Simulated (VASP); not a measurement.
Elastic constants (GPa) of a crystal from PBEsol GGA, VASP's PBE PAW potentials (set 64) (VASP):

|  | xx | yy | zz | yz | xz | xy |
|---|---|---|---|---|---|---|
| xx | 120.0 | 23.1 | 4.5 | 2.0 | 0.0 | 0.0 |
| yy | 23.1 | 120.0 | 4.5 | -2.0 | 0.0 | 0.0 |
| zz | 4.5 | 4.5 | 27.3 | 0.0 | 0.0 | 0.0 |
| yz | 2.0 | -2.0 | 0.0 | 8.9 | 0.0 | 0.0 |
| xz | 0.0 | 0.0 | 0.0 | 0.0 | 8.9 | 2.0 |
| xy | 0.0 | 0.0 | 0.0 | 0.0 | 2.0 | 48.4 |

Tensors are in the Cartesian frame of the cell as typed. Without a dispersion term in the relaxation, distances and binding between the weakly bound layers, chains or molecules are unreliable, and so is what depends on them.

Q: Work out the Voigt, Reuss and Hill moduli, Young's modulus and Poisson's ratio.

A: All eigenvalues are positive (smallest 8.8 GPa), so the crystal is stable. K_V = (C11+C22+C33+2(C12+C13+C23))/9 = (267.3 + 2×32.1)/9 = 36.8 GPa; G_V = (267.3 − 32.1 + 3×66.2)/15 = 28.9 GPa. From the compliances, K_R = 21.5 GPa and G_R = 15.4 GPa. Hill: K = 29.2 GPa, G = 22.1 GPa, E = 9KG/(3K+G) = 53.0 GPa, ν = (3K−2G)/(2(3K+G)) = 0.197. K/G = 1.32, below Pugh's 1.75; universal anisotropy A^U = 5.13.

Q: With a density of 7.60 g/cm³, what are the mean sound speeds?

A: v_l = √((K+4G/3)/ρ) = 2.78 km/s and v_t = √(G/ρ) = 1.71 km/s. The crystal is HfSe2 (1T layered), trigonal.

The compound is HfSe2 in the 1T layered structure. It was relaxed first.
